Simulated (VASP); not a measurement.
Level of theory: PBE GGA, VASP's PBE PAW potentials (set 64) (plane waves; VASP).

A VASP calculation is set up with these files.

File POSCAR:
```
TlCl
1
    3.9168000000     0.0000000000     0.0000000000
    0.0000000000     3.9168000000     0.0000000000
    0.0000000000     0.0000000000     3.9168000000
Tl Cl
1 1
Direct
  0.0000000000   0.0000000000   0.0000000000
  0.5000000000   0.5000000000   0.5000000000
```

### INCAR
```
# general
SYSTEM  = TlCl
PREC    = Accurate
ENCUT   = 400
LREAL   = .FALSE.   # projection in real space or not
LASPH   = .TRUE.

# electronic loop
EDIFF   = 1E-6   # SCF stop (eV)
NELM    = 100   # most electronic steps
ALGO    = Normal
LMAXMIX = 4

# smearing
ISMEAR  = 0
SIGMA   = 0.05   # width (eV)

# functional
GGA     = PE   # PBE

# ions
ISIF    = 2   # forces and stress, cell fixed

# output
LWAVE   = .FALSE.
LCHARG  = .FALSE.
```

**KPOINTS**
```
Automatic mesh
0
Gamma
6 6 6
0 0 0
```

POTCAR, in this order: Tl_d Cl (PBE.64 set). Program: vasp_std.

Unless said otherwise, spin-orbit coupling is left out, though it shifts the bands of the heavy elements here.

Question: Estimate the energy per atom (σ→0), band gap (on the k-mesh).

Answer: 
```
Quantity                          Result
------------------------  --------------
energy per atom (σ→0)     -3.008 eV/atom
band gap (on the k-mesh)         2.23 eV
```

File OSZICAR:
```
...
DAV:   6    -0.604892966044E+01    0.43024E+00   -0.85064E-01   632   0.526E+00    0.194E+00
DAV:   7    -0.601643095104E+01    0.32499E-01   -0.17358E-01   578   0.208E+00    0.122E+00
DAV:   8    -0.601525714783E+01    0.11738E-02   -0.25997E-02   602   0.120E+00    0.211E-01
DAV:   9    -0.601475411347E+01    0.50303E-03   -0.29504E-03   676   0.294E-01    0.113E-01
DAV:  10    -0.601501144558E+01   -0.25733E-03   -0.58583E-04   584   0.141E-01    0.355E-02
DAV:  11    -0.601500683823E+01    0.46073E-05   -0.22968E-05   694   0.357E-02    0.112E-02
DAV:  12    -0.601500740351E+01   -0.56528E-06   -0.34924E-06   564   0.144E-02
   1 F= -.60150074E+01 E0= -.60150074E+01  d E =-.470975E-12
```

The compound is TlCl in the CsCl type structure. The cell was not relaxed at this level.
